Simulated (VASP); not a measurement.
Level of theory: PBEsol GGA, VASP's PBE PAW potentials (set 64) (plane waves; VASP).

The input files of a VASP run:

File POSCAR:
```
Al2CdS4
1
   -2.7579511374     2.7579511837     5.0722981639
    2.7579511374    -2.7579511837     5.0722981639
    2.7579511837     2.7579511374    -5.0722981639
Al Cd S
2 1 4
Direct
  0.5000000000   0.5000000000   0.0000000000
  0.2500000000   0.7500000000   0.5000000000
  0.0000000000   0.0000000000   0.0000000000
  0.4060004561   0.8647346891   0.9975700072
  0.8671646818   0.4084304488   0.0024299928
  0.1352653109   0.1328353182   0.5412657671
  0.5915695512   0.5939995439   0.4587342329
```

KPOINTS:
```
Automatic mesh
0
Gamma
7 7 7
0 0 0
```

**INCAR**
```
# general
SYSTEM   =  Al2CdS4
PREC     =  Accurate
ENCUT    =  400
LREAL    =  .FALSE.
LASPH    =  .TRUE.
NBANDS   =  75

# electronic loop
EDIFF    =  1E-7
NELM     =  100
ALGO     =  Normal
LMAXMIX  =  4

# smearing
ISMEAR   =  0
SIGMA    =  0.01

# functional
GGA      =  PS

# output
LWAVE    =  .FALSE.
LCHARG   =  .FALSE.
NEDOS    =  1001

# other
LOPTICS  =  .TRUE.
CSHIFT   =  0.1
```

POTCAR, in this order: Al Cd S (PBE.64 set). Program: vasp_std.

Output of the run:

### OSZICAR
```
       N       E                     dE             d eps       ncg     rms          rms(c)
DAV:   1     0.194121058623E+03    0.19412E+03   -0.13639E+04  8040   0.393E+02
DAV:   2    -0.228643595365E+02   -0.21699E+03   -0.19729E+03  9375   0.121E+02
DAV:   3    -0.351934278861E+02   -0.12329E+02   -0.12180E+02  9336   0.296E+01
DAV:   4    -0.353000059465E+02   -0.10658E+00   -0.10654E+00  9296   0.279E+00
DAV:   5    -0.353018227519E+02   -0.18168E-02   -0.18168E-02  9384   0.361E-01    0.127E+01
DAV:   6    -0.337801181999E+02    0.15217E+01   -0.55832E-01  9805   0.757E+00    0.966E+00
DAV:   7    -0.336472870206E+02    0.13283E+00   -0.67708E-01  9320   0.211E+00    0.456E+00
DAV:   8    -0.336410677199E+02    0.62193E-02   -0.78736E-02  8976   0.118E+00    0.963E-01
DAV:   9    -0.336407354922E+02    0.33223E-03   -0.64061E-03  9360   0.450E-01    0.254E-01
DAV:  10    -0.336406025912E+02    0.13290E-03   -0.76689E-04  8840   0.142E-01    0.119E-01
DAV:  11    -0.336407019986E+02   -0.99407E-04   -0.27044E-04  9104   0.421E-02    0.682E-02
DAV:  12    -0.336407025153E+02   -0.51665E-06   -0.84360E-06  9208   0.114E-02    0.275E-02
DAV:  13    -0.336407072982E+02   -0.47829E-05   -0.72057E-06  8600   0.823E-03    0.809E-03
DAV:  14    -0.336407072130E+02    0.85195E-07   -0.31514E-07  9400   0.174E-03
   1 F= -.33640707E+02 E0= -.33640707E+02  d E =-.675966E-27
 imaginary and real dielectric function
```

### OUTCAR
```
------------------------ aborting loop because EDIFF is reached ----------------------------------------
  FORCE on cell =-STRESS in cart. coord.  units (eV):
  Direction    XX          YY          ZZ          XY          YZ          ZX
  --------------------------------------------------------------------------------------
  Total       -0.0161953     -0.0161953     -0.0132719      0.0000001      0.0000000      0.0000000
  in kB       -0.1681360     -0.1681360     -0.1377860      0.0000015      0.0000000      0.0000000
  external PRESSURE =      -0.1580193 kB  Pullay stress =       0.0000000 kB
  volume of cell :      154.33
      direct lattice vectors                 reciprocal lattice vectors
    -2.757951137  2.757951184  5.072298164     0.000000002  0.181294001  0.098574647
     2.757951137 -2.757951184  5.072298164     0.181294001 -0.000000002  0.098574647
     2.757951184  2.757951137 -5.072298164     0.181294002  0.181293999  0.000000000
 POSITION                                       TOTAL-FORCE (eV/Angst)
 -----------------------------------------------------------------------------------
      0.00000      0.00000      5.07230         0.000000      0.000000      0.000000
      2.75795     -0.00000      2.53615         0.000000      0.000000     -0.000000
      0.00000      0.00000      0.00000         0.000000      0.000000      0.000000
      4.01642      1.48608      1.38558        -0.000548     -0.017822      0.003683
     -1.25846      1.27187      6.45787         0.000548      0.017822      0.003683
      1.48608      1.49949     -1.38558        -0.017822      0.000548     -0.003683
      1.27187      1.25846      3.68672         0.017822     -0.000548     -0.003683
 -----------------------------------------------------------------------------------
    total drift:                                0.000002      0.000002      0.000003
  FREE ENERGIE OF THE ION-ELECTRON SYSTEM (eV)
  ---------------------------------------------------
  free  energy   TOTEN  =       -33.6407072130 eV

  energy  without entropy=      -33.6407072130  energy(sigma->0) =      -33.64070721

 plasma frequency squared (from intraband transitions) (eV^2)
  --------------------------------------------------------------------------------------
       0.000       0.000       0.000
       0.000       0.000       0.000
       0.000       0.000       0.000

 plasma frequency squared (from interband transitions, int dw w eps(2)(w)) (eV^2)
  --------------------------------------------------------------------------------------
     274.452       0.000       0.000      -0.122       0.000      -0.000
       0.000       0.122     274.452       0.000      -0.000       0.000
       0.000       0.000      -0.000      -0.000     274.615       0.000
```
(Selected blocks of OUTCAR.)

The dielectric response may not be converged in the k-mesh; for small gaps it tends to come out too large.

The compound is Al2CdS4 in the sg82 structure. It was relaxed first.
